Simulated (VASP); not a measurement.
These are PBEsol GGA, VASP's PBE PAW potentials (set 64) (plane waves; VASP 6.6.1) values and carry that method's errors.

The input files of a VASP run:

### POSCAR
```
ZnGeP2
1
   -2.7148511748     2.7148511748     5.3510809277
    2.7148511748    -2.7148511748     5.3510809277
    2.7148511748     2.7148511748    -5.3510809277
Zn Ge P
2 2 4
Direct
  0.0000000000   1.0000000000   1.0000000000
  0.7500000000   0.2500000000   0.5000000000
  0.5000000000   0.5000000000   0.0000000000
  0.2500000000   0.7500000000   0.5000000000
  0.8750000000   0.8728443708   0.4978443708
  0.1271556292   0.6250000000   0.0021556292
  0.3750000000   0.3771556292   0.5021556292
  0.6228443708   0.1250000000   0.9978443708
```

KPOINTS:
```
Regular mesh
0
G
6 6 6
0 0 0
```

**INCAR**
```
ALGO=Normal
EDIFF=1E-6
EDIFFG=-0.02
ENCUT=500
GGA=PS
IBRION=2
ISIF=3
ISMEAR=0
LASPH=.TRUE.
LCHARG=.FALSE.
LMAXMIX=4
LREAL=.FALSE.
LWAVE=.FALSE.
NELM=100
NSW=40
PREC=Accurate
SIGMA=0.05
SYSTEM=ZnGeP2
```

POTCAR, in this order: Zn Ge_d P (PBE.64 set). Program: vasp_std.

The run wrote:

OSZICAR:
```
       N       E                     dE             d eps       ncg     rms          rms(c)
DAV:   1     0.663676322473E+03    0.66368E+03   -0.32939E+04  3079   0.302E+03
DAV:   2     0.827320932780E+02   -0.58094E+03   -0.56603E+03  2580   0.795E+02
DAV:   3    -0.312429412244E+02   -0.11398E+03   -0.11188E+03  2815   0.207E+02
DAV:   4    -0.388512535288E+02   -0.76083E+01   -0.75729E+01  3176   0.595E+01
DAV:   5    -0.390386243643E+02   -0.18737E+00   -0.18709E+00  3149   0.100E+01    0.109E+01
DAV:   6    -0.378305444788E+02    0.12081E+01   -0.38324E+00  3485   0.404E+01    0.744E+00
DAV:   7    -0.377827871699E+02    0.47757E-01   -0.25163E+00  3066   0.916E+00    0.332E+00
DAV:   8    -0.377620740291E+02    0.20713E-01   -0.94423E-02  3269   0.222E+00    0.132E+00
DAV:   9    -0.377576027982E+02    0.44712E-02   -0.30457E-02  3301   0.186E+00    0.178E-01
DAV:  10    -0.377575160268E+02    0.86771E-04   -0.36964E-03  3303   0.801E-01    0.966E-02
DAV:  11    -0.377576400243E+02   -0.12400E-03   -0.67534E-04  3087   0.206E-01    0.620E-02
DAV:  12    -0.377576704358E+02   -0.30412E-04   -0.64267E-05  2962   0.842E-02    0.179E-02
DAV:  13    -0.377576766038E+02   -0.61680E-05   -0.16690E-05  2985   0.236E-02    0.465E-03
DAV:  14    -0.377576769359E+02   -0.33213E-06   -0.19629E-06  2108   0.152E-02
   1 F= -.37757677E+02 E0= -.37757677E+02  d E =-.377577E+02
```

### OUTCAR
```
------------------------ aborting loop because EDIFF is reached ----------------------------------------
  FORCE on cell =-STRESS in cart. coord.  units (eV):
  Direction    XX          YY          ZZ          XY          YZ          ZX
  --------------------------------------------------------------------------------------
  Total       -0.0917549     -0.0917549     -0.0015235      0.0000000      0.0000000      0.0000000
  in kB       -0.9318503     -0.9318503     -0.0154729      0.0000000      0.0000000      0.0000000
  external PRESSURE =      -0.6263912 kB  Pullay stress =       0.0000000 kB
  volume of cell :      157.76
      direct lattice vectors                 reciprocal lattice vectors
    -2.714851175  2.714851175  5.351080928     0.000000000  0.184172158  0.093439065
     2.714851175 -2.714851175  5.351080928     0.184172158  0.000000000  0.093439065
     2.714851175  2.714851175 -5.351080928     0.184172158  0.184172158  0.000000000
  FREE ENERGIE OF THE ION-ELECTRON SYSTEM (eV)
  ---------------------------------------------------
  free  energy   TOTEN  =       -37.7576769359 eV

  energy  without entropy=      -37.7576769359  energy(sigma->0) =      -37.75767694

 reached required accuracy - stopping structural energy minimisation
```
(Selected blocks of OUTCAR.)

### OUTCAR
```
 val. band max:        4.4001015536   @ k =   0.0000   0.0000   0.0000

 cond. band min:       5.5296831789   @ k =   0.5000   0.5000   0.5000


 Fermi energy:         4.6567399353

 k-point     1 :       0.0000    0.0000    0.0000
  band No.  band energies     occupation
      1     -20.4154      2.00000
      2     -20.4141      2.00000
      3     -20.4141      2.00000
      4     -20.4090      2.00000
      5     -20.4031      2.00000
      6     -20.4031      2.00000
      7     -20.3821      2.00000
      8     -20.3785      2.00000
      9     -20.3766      2.00000
     10     -20.3733      2.00000
     11      -8.9317      2.00000
     12      -5.8463      2.00000
     13      -5.8427      2.00000
     14      -5.8427      2.00000
     15      -4.9905      2.00000
     16      -2.7432      2.00000
     17      -2.6679      2.00000
     18      -2.6314      2.00000
     19      -2.6314      2.00000
     20      -2.5786      2.00000
     21      -2.4779      2.00000
     22      -2.4667      2.00000
     23      -2.3323      2.00000
     24      -2.3203      2.00000
     25      -2.2898      2.00000
     26      -2.2898      2.00000
     27      -0.7588      2.00000
     28       0.0546      2.00000
     29       0.0546      2.00000
     30       0.3614      2.00000
     31       0.6540      2.00000
     32       1.7261      2.00000
     33       1.7261      2.00000
     34       4.3194      2.00000
     35       4.3194      2.00000
     36       4.4001      2.00000
     37       5.6422      0.00000
     38       5.7943      0.00000
     39       5.9003      0.00000
     40       7.5042      0.00000
     41       7.5042      0.00000
     42       7.5939      0.00000
     43       9.0512      0.00000

 k-point     2 :       0.1667   -0.0000    0.0000
  band No.  band energies     occupation
      1     -20.4154      2.00000
      2     -20.4142      2.00000
      3     -20.4137      2.00000
      4     -20.4092      2.00000
      5     -20.4038      2.00000
...
```

The compound is ZnGeP2 in the chalcopyrite structure. It was relaxed first.
